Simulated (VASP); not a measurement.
# TlBiSe3 (Pm-3m) in VASP: single point with LDA

Aim: the single point of TlBiSe3 with LDA.

Program: VASP 6.6.1. These are calculated values, not measurements. Logs are shortened: lines on timing, memory, paths and dates and some standing lists are left out, and cuts for length are marked.

**1. The cell of the first run**

Symmetry: Pm-3m, No. 221, cubic system. The conventional cell has a = 5.370 Å, b = 5.370 Å, c = 5.370 Å, α = 90.00°, β = 90.00°, γ = 90.00°. Tl (site symmetry m-3m) has 12 Se at 3.80 Å and 8 Bi at 4.65 Å within 5.0 Å. Within 3.5 Å of Bi (site symmetry m-3m) lie 6 Se at 2.69 Å. Within 3.5 Å of Se (site symmetry 4/mmm) lie 2 Bi at 2.69 Å.

**2. Single point, LDA**

Input file INCAR:

```
PREC     = Accurate       # precision mode
ENCUT    = 520            # plane-wave cutoff, eV
EDIFF    = 1E-6           # SCF threshold, eV
ISMEAR   = 0              # smearing method
SIGMA    = 0.1            # smearing width, eV
LREAL    = F              # projectors in reciprocal space
LASPH    = T              # aspherical terms in the spheres
NELM     = 100            # most SCF steps
ALGO     = Normal         # electronic algorithm
ISIF     = 2              # what is computed and relaxed
LWAVE    = F              # write WAVECAR
LCHARG   = F              # write CHGCAR
NBANDS   = 31             # bands
```

Input file KPOINTS:

```
Automatic mesh
0
Gamma
  4 4 4
```

Input file POSCAR:

```
TlBiSe3
1.0
    5.3704000000      0.0000000000      0.0000000000
    0.0000000000      5.3704000000      0.0000000000
    0.0000000000      0.0000000000      5.3704000000
Tl Bi Se
1 1 3
Direct
    0.0000000000      0.0000000000      0.0000000000
    0.5000000000      0.5000000000      0.5000000000
    0.5000000000      0.5000000000      0.0000000000
    0.5000000000      0.0000000000      0.5000000000
    0.0000000000      0.5000000000      0.5000000000
```

Potentials or basis: VASP PAW LDA potentials, release 64 (Tl_d, Bi_d, Se).

Run with:

```
> cat potpaw_LDA.64/Tl_d/POTCAR potpaw_LDA.64/Bi_d/POTCAR potpaw_LDA.64/Se/POTCAR > POTCAR
> mpirun -np 1 vasp_std > vasp.out
```

OUTCAR:

```text
PREC = Accurate
   ENCUT = 520
   EDIFF = 1E-6
   ISMEAR = 0
   LREAL = F
   LASPH = T
   NELM = 100
   ISIF = 2

 ion  position               nearest neighbor table
   1  0.000  0.000  0.000-
   2  0.500  0.500  0.500-   3 2.69   4 2.69   5 2.69   3 2.69   4 2.69   5 2.69
   3  0.500  0.500  0.000-   2 2.69   2 2.69
   4  0.500  0.000  0.500-   2 2.69   2 2.69
   5  0.000  0.500  0.500-   2 2.69   2 2.69

  LATTYP: Found a simple cubic cell.
 ALAT       =     5.3704000000

  Lattice vectors:

 A1 = (   5.3704000000,   0.0000000000,   0.0000000000)
 A2 = (   0.0000000000,   5.3704000000,   0.0000000000)
 A3 = (   0.0000000000,   0.0000000000,   5.3704000000)

Analysis of symmetry for initial positions (statically):
=====================================================================
 Subroutine PRICEL returns:
 Original cell was already a primitive cell.

 Routine SETGRP: Setting up the symmetry group for a
 simple cubic supercell.

 Subroutine GETGRP returns: Found 48 space group operations
 (whereof 48 operations were pure point group operations)
 out of a pool of 48 trial point group operations.

The static configuration has the point symmetry O_h .

Analysis of symmetry for dynamics (positions and initial velocities):
=====================================================================
 Subroutine PRICEL returns:
 Original cell was already a primitive cell.

 Routine SETGRP: Setting up the symmetry group for a
 simple cubic supercell.

 Subroutine GETGRP returns: Found 48 space group operations
 (whereof 48 operations were pure point group operations)
 out of a pool of 48 trial point group operations.

The dynamic configuration has the point symmetry O_h .

 Subroutine INISYM returns: Found 48 space group operations
 (whereof 48 operations are pure point group operations),
 and found     1 'primitive' translations

----------------------------------------------------------------------------------------

                                     Primitive cell

  volume of cell :     154.8888

  direct lattice vectors                    reciprocal lattice vectors
     5.370400000  0.000000000  0.000000000     0.186205869  0.000000000  0.000000000
     0.000000000  5.370400000  0.000000000     0.000000000  0.186205869  0.000000000
     0.000000000  0.000000000  5.370400000     0.000000000  0.000000000  0.186205869

  length of vectors
     5.370400000  5.370400000  5.370400000     0.186205869  0.186205869  0.186205869

  position of ions in fractional coordinates (direct lattice)
     0.000000000  0.000000000  0.000000000
     0.500000000  0.500000000  0.500000000
     0.500000000  0.500000000  0.000000000
     0.500000000  0.000000000  0.500000000
     0.000000000  0.500000000  0.500000000

  ion indices of the primitive-cell ions
   primitive index   ion index
                 1           1
                 2           2
                 3           3
                 4           4
                 5           5

----------------------------------------------------------------------------------------

 KPOINTS: Automatic mesh

Automatic generation of k-mesh.
 Grid dimensions read from file:
 generate k-points for:    4    4    4

 Generating k-lattice:

  Cartesian coordinates                     Fractional coordinates (reciprocal lattice)
     0.046551467  0.000000000  0.000000000     0.250000000  0.000000000  0.000000000
     0.000000000  0.046551467  0.000000000     0.000000000  0.250000000  0.000000000
     0.000000000  0.000000000  0.046551467     0.000000000  0.000000000  0.250000000

  Length of vectors
     0.046551467  0.046551467  0.046551467

  Shift w.r.t. Gamma in fractional coordinates (k-lattice)
     0.000000000  0.000000000  0.000000000

 Subroutine IBZKPT returns following result:
 ===========================================

 Found     10 irreducible k-points:

 Following reciprocal coordinates:
            Coordinates               Weight
  0.000000  0.000000  0.000000      1.000000
  0.250000  0.000000  0.000000      6.000000
  0.500000  0.000000  0.000000      3.000000
  0.250000  0.250000  0.000000     12.000000
  0.500000  0.250000  0.000000     12.000000
  0.500000  0.500000  0.000000      3.000000
  0.250000  0.250000  0.250000      8.000000
  0.500000  0.250000  0.250000     12.000000
  0.500000  0.500000  0.250000      6.000000
  0.500000  0.500000  0.500000      1.000000
   k-points           NKPTS =     10   k-points in BZ     NKDIM =     10   number of bands    NBANDS=     31
   number of dos      NEDOS =    301   number of ions     NIONS =      5
   total plane-waves  NPLWV =  64000
   dimension x,y,z NGX =    40 NGY =   40 NGZ =   40
   dimension x,y,z NGXF=    80 NGYF=   80 NGZF=   80
   ions per type =               1   1   3
   NGX,Y,Z   is equivalent  to a cutoff of  12.38, 12.38, 12.38 a.u.
   NGXF,Y,Z  is equivalent  to a cutoff of  24.76, 24.76, 24.76 a.u.
 SYSTEM =  unknown system
   PREC   = accura    normal or accurate (medium, high low for compatibility)
   ISTART =      0    job   : 0-new  1-cont  2-samecut
   ICHARG =      2    charge: 1-file 2-atom 10-const
   ISPIN  =      1    spin polarized calculation?
   LNONCOLLINEAR =      F non collinear calculations
   LSORBIT =      F    spin-orbit coupling
   LASPH  =      T    aspherical Exc in radial PAW
   ENCUT  =  520.0 eV  38.22 Ry    6.18 a.u.   9.99  9.99  9.99*2*pi/ulx,y,z
   NELM   =    100;   NELMIN=  2; NELMDL= -5     # of ELM steps
   EDIFF  = 0.1E-05   stopping-criterion for ELM
   LREAL  =      F    real-space projection
   EDIFFG = 0.1E-04   stopping-criterion for IOM
   NSW    =      0    number of steps for IOM
   IBRION =     -1    ionic relax: 0-MD 1-quasi-New 2-CG
   NFREE  =      0    steps in history (QN), initial steepest desc. (CG)
   ISIF   =      2    stress and relaxation
   ISYM   =      2    0-nonsym 1-usesym 2-fastsym
   POTIM  = 0.5000    time-step for ionic-motion
   TEBEG  =    0.0;   TEEND  =   0.0 temperature during run
   PSTRESS=    0.0 pullay stress
   NELECT =      46.0000    total number of electrons
   NUPDOWN=      -1.0000    fix difference up-down
   EMIN   =  10.00;   EMAX   =-10.00  energy-range for DOS
   EFERMI =   0.00;   METHOD = LEGACY
   ISMEAR =     0;   SIGMA  =   0.10  broadening in eV -4-tet -1-fermi 0-gaus
   EFERMI_NEDOS =   21; number of points for ismear=-14 and -15
   IALGO  =     38    algorithm
   IMIX   =      4    mixing-type and parameters
     AMIX     =   0.40;   BMIX     =  1.00
     AMIX_MAG =   1.60;   BMIX_MAG =  1.00
  volume/ion in A,a.u.               =      30.98       209.05
  Fermi-wavevector in a.u.,A,eV,Ry     =   1.092247  2.064047 16.231794  1.193003
  Thomas-Fermi vector in A             =   2.228509
   LORBIT       =      0    0 simple, 1 ext, 2 COOP (PROOUT), +10 PAW based schemes
   GGA     = CA    functional components
   LHFCALC =     F    Hartree Fock is set to
   AEXX    =    0.0000 exact exchange contribution
   IVDW    =     0    specifies the selected vdW correction
   LEPSILON=     F    determine dielectric tensor
   LRPA    =     F    only Hartree local field effects (RPA)
 non-spin polarized calculation
 Gauss-broadening in eV      SIGMA  =   0.10
  energy-cutoff  :      520.00
  volume of cell :      154.89
 maximum number of plane-waves:      4224
 NGX is ok and might be reduce to    40
   NGX = 19   NGY = 19   NGZ = 19

 number of electron      46.0000008 magnetization

 Free energy of the ion-electron system (eV)
  ---------------------------------------------------
  ext. energy  EPLUGINS =         0.00000000
  ---------------------------------------------------
  free energy    TOTEN  =       -18.74145753 eV

  energy without entropy =      -18.71159690  energy(sigma->0) =      -18.72652722

 E-fermi :   2.8193     XC(G=0):  -9.2778

 val. band max:        2.7631785148   @ k =   0.5000   0.2500   0.0000
 cond. band min:       2.8274656085   @ k =   0.5000   0.0000   0.0000
 fundamental gap:      0.0642870937
 Fermi energy:         2.8192929854

 k-point     1 :       0.0000    0.0000    0.0000
  band No.  band energies     occupation
      1     -20.3796      2.00000
      2     -20.3796      2.00000
      3     -20.2549      2.00000
      4     -20.2549      2.00000
      5     -20.2549      2.00000
      6     -11.4737      2.00000
[... 23 lines left out ...]
     30       8.5460      0.00000
     31       8.7808      0.00000

 k-point     2 :       0.2500    0.0000    0.0000
  band No.  band energies     occupation
      1     -20.3796      2.00000
      2     -20.3746      2.00000
      3     -20.2554      2.00000
      4     -20.2554      2.00000
      5     -20.2549      2.00000
      6     -11.2932      2.00000
[... 23 lines left out ...]
     30       9.4864      0.00000
     31       9.5627      0.00000

 k-point     3 :       0.5000    0.0000    0.0000
  band No.  band energies     occupation
      1     -20.3796      2.00000
      2     -20.3696      2.00000
      3     -20.2559      2.00000
      4     -20.2559      2.00000
      5     -20.2549      2.00000
      6     -11.0434      2.00000
[... 23 lines left out ...]
     30       9.8887      0.00000
     31       9.8887      0.00000

 k-point     4 :       0.2500    0.2500    0.0000
  band No.  band energies     occupation
      1     -20.3771      2.00000
      2     -20.3721      2.00000
      3     -20.2559      2.00000
      4     -20.2554      2.00000
      5     -20.2554      2.00000
      6     -11.1012      2.00000
[... 159 lines left out ...]
     30       7.7417      0.00000
     31      10.6458      0.00000

 k-point     9 :       0.5000    0.5000    0.2500
  band No.  band energies     occupation
      1     -20.3695      2.00000
      2     -20.3644      2.00000
      3     -20.2569      2.00000
      4     -20.2564      2.00000
      5     -20.2564      2.00000
      6     -10.1805      2.00000
[... 23 lines left out ...]
     30       7.3301      0.00000
     31      11.2508      0.00000

 k-point    10 :       0.5000    0.5000    0.5000
  band No.  band energies     occupation
      1     -20.3644      2.00000
      2     -20.3644      2.00000
      3     -20.2569      2.00000
      4     -20.2569      2.00000
      5     -20.2569      2.00000
      6      -9.2835      2.00000
[... 23 lines left out ...]
     30       7.8194      0.00000
     31      10.4659      0.00000

------------------------ aborting loop because EDIFF is reached ----------------------------------------

  FORCE on cell =-STRESS in cart. coord.  units (eV):
  Direction    XX          YY          ZZ          XY          YZ          ZX
  --------------------------------------------------------------------------------------
  -------------------------------------------------------------------------------------
  Total        0.0284528      0.0284528      0.0284528     -0.0000000     -0.0000000     -0.0000000
  in kB        0.2943171      0.2943171      0.2943171     -0.0000000     -0.0000000     -0.0000000
  external PRESSURE =       0.2943171 kB  Pullay stress =       0.0000000 kB

 VOLUME and BASIS-vectors are now :
 -----------------------------------------------------------------------------
  energy-cutoff  :      520.00
  volume of cell :      154.89
      direct lattice vectors                 reciprocal lattice vectors
     5.370400000  0.000000000  0.000000000     0.186205869  0.000000000  0.000000000
     0.000000000  5.370400000  0.000000000     0.000000000  0.186205869  0.000000000
     0.000000000  0.000000000  5.370400000     0.000000000  0.000000000  0.186205869

 POSITION                                       TOTAL-FORCE (eV/Angst)
 -----------------------------------------------------------------------------------
      0.00000      0.00000      0.00000         0.000000      0.000000      0.000000
      2.68520      2.68520      2.68520         0.000000      0.000000      0.000000
      2.68520      2.68520      0.00000         0.000000      0.000000      0.000000
      2.68520      0.00000      2.68520         0.000000      0.000000      0.000000
      0.00000      2.68520      2.68520         0.000000      0.000000      0.000000
 -----------------------------------------------------------------------------------
    total drift:                               -0.000000      0.000000     -0.000000

  FREE ENERGIE OF THE ION-ELECTRON SYSTEM (eV)
  ---------------------------------------------------
  free  energy   TOTEN  =       -18.7414575326 eV

  energy  without entropy=      -18.7115968993  energy(sigma->0) =      -18.72652722
```

Run time: 16 s. Hardware: 1 thread of Intel Xeon 6975P-C (Granite Rapids), shared host; peak memory 0.22 GiB.

Results:

```yaml
Free_energy: -18.7415 eV
Pressure: 0.0 GPa
Band_gap_on_the_k_mesh: zero (bands 23 and 24 overlap by 1.10 eV)
```

Levels at points of the mesh, in eV from the Fermi level:
```csv
k point,band 20,band 21,band 22,band 23,band 24,band 25,band 26,band 27
"(0.00, 0.00, 0.00)",-0.76,-0.76,-0.56,-0.56,-0.56,4.91,4.91,4.91
"(0.50, 0.00, 0.00)",-1.16,-0.84,-0.50,-0.50,0.01,2.63,2.74,4.09
"(0.50, 0.50, 0.00)",-1.04,-1.04,-0.88,0.54,1.02,1.67,1.67,3.02
"(0.50, 0.50, 0.50)",-0.86,0.54,0.54,0.54,1.04,1.04,1.04,1.97
```

Caveat: spin-orbit coupling is left out, which moves the levels of the heavy elements.
